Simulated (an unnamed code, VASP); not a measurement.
# SiO2 (P4_2/mnm): VASP beside the unnamed code

Wanted: the spread between two codes on one cell, functional and k mesh. The cell is taken from a series of runs on this material, whose earlier steps may have relaxed, scaled, displaced or heated it; both programs get it as it stands.

Method: plane waves, with VASP 6.6.1 beside it; r2SCAN, in the unnamed code.

## Step 1: The structure

The cell holds 48 atoms: 16 Si and 32 O. Cell: a = 9.926 Å, b = 9.926 Å, c = 5.918 Å, α = 53.4°, β = 53.4°, γ = 73.2°.

## Step 2: VASP: single point, r2SCAN

With cell and atoms fixed, the geometry can't cause a difference; cores, projectors, grids and the points listed under the comparison can.

Lines of VASP's logs that name or quote its potential files are left out.

File INCAR:

```
SYSTEM = SiO2
PREC = Accurate
ENCUT = 580
EDIFF = 1E-06
NELM = 120
ISMEAR = -1
SIGMA = 0.01
LREAL = Auto
ALGO = Normal
METAGGA = R2SCAN
LASPH = .TRUE.
NBANDS = 168
LORBIT = 11
LWAVE = .FALSE.
LCHARG = .FALSE.
ISIF = 2
ISYM = 2
GGA_COMPAT = .FALSE.
EFERMI = MIDGAP
LMIXTAU = .TRUE.
KPAR = 4
```

File POSCAR:

```
SiO2
1.0
    0.0000000000      8.3695907200      5.3368095000
    8.3695907200      0.0000000000      5.3368095000
    4.1847953600      4.1847953600      0.0000000000
Si O
16 32
Direct
    0.0000000000      0.0000000000      0.0000000000
    0.2500000000      0.2500000000      0.5000000000
    0.1250000000      0.1250000000      0.2500000000
    0.3750000000      0.3750000000      0.7500000000
    0.0000000000      0.5000000000      0.0000000000
    0.2500000000      0.7500000000      0.5000000000
    0.1250000000      0.6250000000      0.2500000000
    0.3750000000      0.8750000000      0.7500000000
    0.5000000000      0.0000000000      0.0000000000
    0.7500000000      0.2500000000      0.5000000000
    0.6250000000      0.1250000000      0.2500000000
    0.8750000000      0.3750000000      0.7500000000
    0.5000000000      0.5000000000      0.0000000000
    0.7500000000      0.7500000000      0.5000000000
    0.6250000000      0.6250000000      0.2500000000
    0.8750000000      0.8750000000      0.7500000000
    1.0000000000      1.0000000000      0.3061591460
    0.2500000000      0.2500000000      0.8061591460
    0.0000000000      0.0000000000      0.6938408540
    0.2500000000      0.2500000000      0.1938408540
    0.0280804385      0.2219195615      0.7500000000
    0.2780804385      0.4719195615      0.2500000000
    0.2219195615      0.0280804385      0.7500000000
    0.4719195615      0.2780804385      0.2500000000
    1.0000000000      0.5000000000      0.3061591460
    0.2500000000      0.7500000000      0.8061591460
    0.0000000000      0.5000000000      0.6938408540
    0.2500000000      0.7500000000      0.1938408540
    0.0280804385      0.7219195615      0.7500000000
    0.2780804385      0.9719195615      0.2500000000
    0.2219195615      0.5280804385      0.7500000000
    0.4719195615      0.7780804385      0.2500000000
    0.5000000000      1.0000000000      0.3061591460
    0.7500000000      0.2500000000      0.8061591460
    0.5000000000      0.0000000000      0.6938408540
    0.7500000000      0.2500000000      0.1938408540
    0.5280804385      0.2219195615      0.7500000000
    0.7780804385      0.4719195615      0.2500000000
    0.7219195615      0.0280804385      0.7500000000
    0.9719195615      0.2780804385      0.2500000000
    0.5000000000      0.5000000000      0.3061591460
    0.7500000000      0.7500000000      0.8061591460
    0.5000000000      0.5000000000      0.6938408540
    0.7500000000      0.7500000000      0.1938408540
    0.5280804385      0.7219195615      0.7500000000
    0.7780804385      0.9719195615      0.2500000000
    0.7219195615      0.5280804385      0.7500000000
    0.9719195615      0.7780804385      0.2500000000
```

File KPOINTS:

```
Points of the shifted mesh
16
Reciprocal
 0.2500000000  0.2500000000  0.1250000000 1
 0.2500000000  0.2500000000  0.3750000000 1
 0.2500000000  0.2500000000  0.6250000000 1
 0.2500000000  0.2500000000  0.8750000000 1
 0.2500000000  0.7500000000  0.1250000000 1
 0.2500000000  0.7500000000  0.3750000000 1
 0.2500000000  0.7500000000  0.6250000000 1
 0.2500000000  0.7500000000  0.8750000000 1
 0.7500000000  0.2500000000  0.1250000000 1
 0.7500000000  0.2500000000  0.3750000000 1
 0.7500000000  0.2500000000  0.6250000000 1
 0.7500000000  0.2500000000  0.8750000000 1
 0.7500000000  0.7500000000  0.1250000000 1
 0.7500000000  0.7500000000  0.3750000000 1
 0.7500000000  0.7500000000  0.6250000000 1
 0.7500000000  0.7500000000  0.8750000000 1
```

The projector-augmented-wave data sets are Si and O (PBE family, release 64).

The run is started by

```console
mpirun -np 8 vasp_std
```

The program printed:

```text
[banner, memory and clock lines left out]
running    8 mpi-ranks, on    1 nodes
[...]
|                                                                             |
|           W    W    AA    RRRRR   N    N  II  N    N   GGGG   !!!           |
|           W    W   A  A   R    R  NN   N  II  NN   N  G    G  !!!           |
|           W    W  A    A  R    R  N N  N  II  N N  N  G       !!!           |
|           W WW W  AAAAAA  RRRRR   N  N N  II  N  N N  G  GGG   !            |
|           WW  WW  A    A  R   R   N   NN  II  N   NN  G    G                |
|           W    W  A    A  R    R  N    N  II  N    N   GGGG   !!!           |
|                                                                             |
|     For optimal performance we recommend to set                             |
|       NCORE = 2 up to number-of-cores-per-socket                            |
|     NCORE specifies how many cores store one orbital (NPAR=cpu/NCORE).      |
|     This setting can greatly improve the performance of VASP for DFT.       |
[...]
|               ----> ADVICE to this user running VASP <----                  |
|                                                                             |
|     You enforced a specific xc type in the INCAR file but a different       |
|     [... a line on the potential file left out ...]
|     I HOPE YOU KNOW WHAT YOU ARE DOING!                                     |
|                                                                             |

 LDA part: xc-table for (None), standard interpolation
 POSCAR, INCAR and KPOINTS ok, starting setup
[...]
entering main loop
       N       E                     dE             d eps       ncg     rms          rms(c)
DAV:   1     0.137871986916E+04    0.13787E+04   -0.15673E+05  5376   0.168E+03
DAV:   2    -0.491589653335E+03   -0.18703E+04   -0.18221E+04  6344   0.365E+02
DAV:   3    -0.582004232722E+03   -0.90415E+02   -0.89832E+02  6608   0.803E+01
DAV:   4    -0.583023327219E+03   -0.10191E+01   -0.10159E+01  6424   0.939E+00
[...]
DAV:  19    -0.470400295664E+03    0.28580E-05   -0.12136E-06  3800   0.486E-03    0.435E-03
DAV:  20    -0.470400300775E+03   -0.51109E-05   -0.33811E-06  4904   0.645E-03    0.124E-03
DAV:  21    -0.470400300577E+03    0.19761E-06   -0.19786E-07  3200   0.159E-03
   1 F= -.47040030E+03 E0= -.47040030E+03  d E =0.000000E+00
```

From OUTCAR (step 2):

```text
  Total       -0.1909463     -0.1909463      1.9342333      0.0046519      0.0000000      0.0000000
  in kB       -0.8183362     -0.8183362      8.2895185      0.0199365      0.0000000      0.0000000
  external PRESSURE =       2.2176154 kB  Pullay stress =       0.0000000 kB

 POSITION                                       TOTAL-FORCE (eV/Angst)
 -----------------------------------------------------------------------------------
      0.00000      0.00000      0.00000        -0.000000     -0.000000     -0.000000
      4.18480      4.18480      2.66840        -0.000000     -0.000000     -0.000000
      2.09240      2.09240      1.33420        -0.000000     -0.000000     -0.000000
      6.27719      6.27719      4.00261        -0.000000     -0.000000     -0.000000
      4.18480      0.00000      2.66840        -0.000000     -0.000000     -0.000000
      8.36959      4.18480      5.33681        -0.000000     -0.000000     -0.000000
      6.27719      2.09240      4.00261        -0.000000     -0.000000     -0.000000
     10.46199      6.27719      6.67101        -0.000000     -0.000000     -0.000000
      0.00000      4.18480      2.66840        -0.000000     -0.000000     -0.000000
      4.18480      8.36959      5.33681        -0.000000     -0.000000     -0.000000
      2.09240      6.27719      4.00261        -0.000000     -0.000000     -0.000000
      6.27719     10.46199      6.67101        -0.000000     -0.000000     -0.000000
      4.18480      4.18480      5.33681        -0.000000     -0.000000     -0.000000
      8.36959      8.36959      8.00521        -0.000000     -0.000000     -0.000000
[...]
-----------------------------------------------------------------------------------
    total drift:                                0.000000      0.000000     -0.000000

  FREE ENERGIE OF THE ION-ELECTRON SYSTEM (eV)
  ---------------------------------------------------
  free  energy   TOTEN  =      -470.4003005774 eV

  energy  without entropy=     -470.4003005774  energy(sigma->0) =     -470.40030058

[... 3 further parts left out ...]
[key lines of the parts left out:]
E-fermi :  11.1640
```

The run ends at a pressure of 0.22 GPa, with forces up to 0.036 eV/Å.

## Step 3: unnamed code: single point, r2SCAN

The unnamed code runs on its PAW soft_1 files.

The same cell, functional, mesh and smearing now go to the unnamed code.

File input.yaml:

```yaml
crystal:
  lattice:
    - [0.0, 8.36959072, 5.3368095]
    - [8.36959072, 0.0, 5.3368095]
    - [4.18479536, 4.18479536, 0.0]
  atoms:
    - { symbol: Si, position: [-7.207561060577e-23, -1.395446960598e-22, 2.438100126648e-21] }
    - { symbol: Si, position: [0.25, 0.25, 0.5] }
    - { symbol: Si, position: [0.125, 0.125, 0.25] }
    - { symbol: Si, position: [0.375, 0.375, 0.75] }
    - { symbol: O, position: [2.28410249069e-06, 2.28410249069e-06, 0.3061545777952] }
    - { symbol: O, position: [0.2500022841025, 0.2500022841025, 0.8061545777952] }
    - { symbol: O, position: [-2.28410249069e-06, -2.28410249069e-06, 0.6938454222048] }
    - { symbol: O, position: [0.2499977158975, 0.2499977158975, 0.1938454222048] }
    - { symbol: O, position: [0.02808043851579, 0.2219195614842, 0.75] }
    - { symbol: O, position: [0.2780804385158, 0.4719195614842, 0.25] }
    - { symbol: O, position: [0.2219195614842, 0.02808043851579, 0.75] }
    - { symbol: O, position: [0.4719195614842, 0.2780804385158, 0.25] }
    - { symbol: Si, position: [0.0, 0.5, 0.0] }
    - { symbol: Si, position: [0.25, 0.75, 0.5] }
    - { symbol: Si, position: [0.125, 0.625, 0.25] }
    - { symbol: Si, position: [0.375, 0.875, 0.75] }
    - { symbol: O, position: [2.284102490702e-06, 0.5000022841025, 0.3061545777952] }
    - { symbol: O, position: [0.2500022841025, 0.7500022841025, 0.8061545777952] }
    - { symbol: O, position: [-2.284102490618e-06, 0.4999977158975, 0.6938454222048] }
    - { symbol: O, position: [0.2499977158975, 0.7499977158975, 0.1938454222048] }
    - { symbol: O, position: [0.02808043851579, 0.7219195614842, 0.75] }
    - { symbol: O, position: [0.2780804385158, 0.9719195614842, 0.25] }
    - { symbol: O, position: [0.2219195614842, 0.5280804385158, 0.75] }
    - { symbol: O, position: [0.4719195614842, 0.7780804385158, 0.25] }
    - { symbol: Si, position: [0.5, 0.0, 0.0] }
    - { symbol: Si, position: [0.75, 0.25, 0.5] }
    - { symbol: Si, position: [0.625, 0.125, 0.25] }
    - { symbol: Si, position: [0.875, 0.375, 0.75] }
    - { symbol: O, position: [0.5000022841025, 2.284102490702e-06, 0.3061545777952] }
    - { symbol: O, position: [0.7500022841025, 0.2500022841025, 0.8061545777952] }
    - { symbol: O, position: [0.4999977158975, -2.284102490618e-06, 0.6938454222048] }
    - { symbol: O, position: [0.7499977158975, 0.2499977158975, 0.1938454222048] }
    - { symbol: O, position: [0.5280804385158, 0.2219195614842, 0.75] }
    - { symbol: O, position: [0.7780804385158, 0.4719195614842, 0.25] }
    - { symbol: O, position: [0.7219195614842, 0.02808043851579, 0.75] }
    - { symbol: O, position: [0.9719195614842, 0.2780804385158, 0.25] }
    - { symbol: Si, position: [0.5, 0.5, 0.0] }
    - { symbol: Si, position: [0.75, 0.75, 0.5] }
    - { symbol: Si, position: [0.625, 0.625, 0.25] }
    - { symbol: Si, position: [0.875, 0.875, 0.75] }
    - { symbol: O, position: [0.5000022841025, 0.5000022841025, 0.3061545777952] }
    - { symbol: O, position: [0.7500022841025, 0.7500022841025, 0.8061545777952] }
    - { symbol: O, position: [0.4999977158975, 0.4999977158975, 0.6938454222048] }
    - { symbol: O, position: [0.7499977158975, 0.7499977158975, 0.1938454222048] }
    - { symbol: O, position: [0.5280804385158, 0.7219195614842, 0.75] }
    - { symbol: O, position: [0.7780804385158, 0.9719195614842, 0.25] }
    - { symbol: O, position: [0.7219195614842, 0.5280804385158, 0.75] }
    - { symbol: O, position: [0.9719195614842, 0.7780804385158, 0.25] }
basis:
  ecutwfc: 500.0
  ecutrho_ratio: 4
  xc_grid: 2
  fft_grid_basis: typed
  precision: f64
kpoints:
  mp_grid: { grid: [2, 2, 4], shift: [0.5, 0.5, 0.5] }
hamiltonian:
  xc: r2scan
  pseudopotentials:
    kind: paw
    paw: { folder: soft_1, O: "soft_1/O.paw", Si: "soft_1/Si.paw" }
scf:
  max_iter: 60
  self_checks: high
  occupations: { method: fermi_dirac, width: 0.01 }
output:
  forces: true
checkpoint:
  write: "../host.point.run"
  compress: false
  write_wavefunctions: true
  write_every: 100000
```

The run is started by

```console
dft run input.yaml --threads 8 --pin off --max-ram 22609MiB --backend cpu --events-out ev --progress --plain --runs-dir out
```

The program printed:

```text
Warning: the atoms were moved onto the symmetric positions of the space group found under crystal.symmetry.tolerance 1.0e-5 (fractional; no operation is sought that the atoms, as they stand in a round, miss by more than twice it, and no atom is moved by as much as it), and the run uses the moved positions. Before a round's move an operation carried an atom to 4.88e-5 Å from where it should land, the largest such dist [...]
Warning: crystal.symmetry: narrowed to the stabiliser of the k-point mesh — unitary ops 64 → 32; excluded 32 operations that carry a point of the 2×2×4 mesh (shift [0.5, 0.5, 0.5]) off the mesh (the run samples exactly the mesh kpoints.mp_grid names, as under crystal.symmetry.detect: false, and its converged state has the mesh's symmetry, not the crystal's; ε∞, the Born charges and the force constants of a linear response (`dielectric:` by the response, `phonons.method: dfpt`) are averaged over those of the crystal's operations that the state keeps within a tolerance, where `mesh_tensors`, `unaveraged_element` or `gamma_mean_max_change_ev_ang2` stands beside them; [rest of the remark cut]
Engine: dft, aarch64-unknown-linux-gnu
Pseudopotentials: kind: paw
[...]
atom  10  O      0.00804869    -0.00804869    -0.00000000
  atom  11  O     -0.00804869     0.00804869     0.00000000
  atom  12  O     -0.00804869     0.00804869    -0.00000000
  atom  13  Si    -0.00000000     0.00000000     0.00000000
  atom  14  Si     0.00000000    -0.00000000    -0.00000000
  atom  15  Si     0.00000000    -0.00000000    -0.00000000
  atom  16  Si    -0.00000000    -0.00000000     0.00000000
  atom  17  O     -0.00776128    -0.00776128     0.00020062
  atom  18  O     -0.00776128    -0.00776128     0.00020062
  atom  19  O      0.00776128     0.00776128    -0.00020062
  atom  20  O      0.00776128     0.00776128    -0.00020062
  atom  21  O      0.00804869    -0.00804869     0.00000000
  atom  22  O      0.00804869    -0.00804869     0.00000000
  atom  23  O     -0.00804869     0.00804869    -0.00000000
  atom  24  O     -0.00804869     0.00804869     0.00000000
  atom  25  Si    -0.00000000     0.00000000     0.00000000
  atom  26  Si     0.00000000    -0.00000000     0.00000000
  atom  27  Si    -0.00000000    -0.00000000     0.00000000
  atom  28  Si    -0.00000000     0.00000000    -0.00000000
  atom  29  O     -0.00776128    -0.00776128     0.00020062
  atom  30  O     -0.00776128    -0.00776128     0.00020062
  atom  31  O      0.00776128     0.00776128    -0.00020062
  atom  32  O      0.00776128     0.00776128    -0.00020062
  atom  33  O      0.00804869    -0.00804869     0.00000000
[...]
atom  41  O     -0.00776128    -0.00776128     0.00020062
  atom  42  O     -0.00776128    -0.00776128     0.00020062
  atom  43  O      0.00776128     0.00776128    -0.00020062
  atom  44  O      0.00776128     0.00776128    -0.00020062
  atom  45  O      0.00804869    -0.00804869    -0.00000000
  atom  46  O      0.00804869    -0.00804869     0.00000000
  atom  47  O     -0.00804869     0.00804869     0.00000000
  atom  48  O     -0.00804869     0.00804869     0.00000000
  max |Σ_I F_I| component: 1.73e-17 eV/Å
--- Band table (eV; the first three rows and the last of 6) ---
  k-point 0: bands = ["-13.3371", "-12.3386", "-12.3386", "-11.7750", "-11.6674", "-11.6674", "-11.5944", "-11.2325", "-10.9291", "-10.9291", "-10.5460", "-10.5390", "-10.5390", "-10.5003", "-10.3447", "-10.1630", "-10.0690", "-10.0385", "-9.8505", "-9.6979", "-9.6979", "-9.4205", "-9.4205", "-9.4053", "-9.3282", "-9.3184", "-9.1988", "-9.1988", "-9.1971", "-9.1971", "-9.1212", "-9.1098", "-0.8471", "-0.6189", "-0.53 [...]
  k-point 1: bands = ["-13.0178", "-12.4323", "-12.0464", "-12.0464", "-11.5174", "-11.5174", "-11.4170", "-11.4170", "-11.2941", "-11.0499", "-10.9803", "-10.9803", "-10.7674", "-10.7436", "-10.4212", "-10.3553", "-10.0747", "-9.9453", "-9.4603", "-9.3462", "-9.3462", "-9.3192", "-9.2587", "-9.2369", "-9.2348", "-9.2348", "-9.2155", "-9.2155", "-9.1937", "-9.1937", "-9.1734", "-9.1723", "-0.4378", "-0.3458", "-0.094 [...]
  k-point 2: bands = ["-12.6278", "-12.4035", "-12.4035", "-12.0761", "-11.9160", "-11.8384", "-11.8384", "-11.4489", "-11.0299", "-10.7420", "-10.7420", "-10.6331", "-10.5332", "-10.5332", "-10.5233", "-10.2489", "-9.8577", "-9.7386", "-9.5218", "-9.4606", "-9.4606", "-9.4202", "-9.3603", "-9.3055", "-9.3055", "-9.2851", "-9.2851", "-9.2786", "-9.2677", "-9.2677", "-9.1776", "-9.1427", "-0.1257", "-0.0040", "0.2440" [...]
  k-point 5: bands = ["-12.8583", "-12.4761", "-12.2778", "-11.9300", "-11.7837", "-11.7498", "-11.4389", "-11.3242", "-11.2063", "-10.9620", "-10.9338", "-10.9269", "-10.6963", "-10.5246", "-10.5147", "-10.3979", "-9.6875", "-9.6461", "-9.5375", "-9.4907", "-9.4507", "-9.3511", "-9.3490", "-9.3128", "-9.2898", "-9.2789", "-9.2754", "-9.2637", "-9.2012", "-9.1841", "-9.1827", "-9.1479", "-0.1733", "-0.0522", "0.0977" [...]
```

Wall time 20 s (8 threads of Arm Neoverse V2, shared host); peak memory 2.4 GiB.

## Step 4: Differences

Known differences besides the potentials themselves: VASP keeps PBE cores, the unnamed code makes them for the functional; the cutoff is 500 eV in the unnamed code and 580 eV in VASP (PREC = Accurate, projectors in real space). Total energies have different zeros and are not compared.

Compared:

```csv
quantity,unnamed code,VASP,difference
gap on the k mesh (eV),6.965,6.953,+0.012
```

The largest component of a force difference here is 18 meV/Å. A gap on the mesh is an upper bound, since the band edges may lie between its points.

## Step 5: Summary of results

```json
{"difference in gap on the k mesh (single point, r2SCAN)": "0.012 eV", "r.m.s. force difference (single point, r2SCAN)": "11 meV/Å"}
```

What this shows: The r.m.s. force difference is 11 meV/Å (single point, r2SCAN), within the 12 meV/Å picked in this series as the mark of a large difference. Such differences can come from data sets, numerical settings and the points named under the comparisons, not from the functional's error against experiment.

[Lines on the potential files, build, host, timing and source positions are cut from VASP's logs without a mark.]

[Logs are printed without paths, hosts, clocks, repeated set-up lines and the standing remarks that a program may print on its own settings, such as how far it seeks lower states.]

[Hosts, paths, dates, database ids (printed as entryN), source tags and the programs' standing remarks are cut or masked in the printed files.]

[VASP runs that did not converge can be left out without a line of their own.]
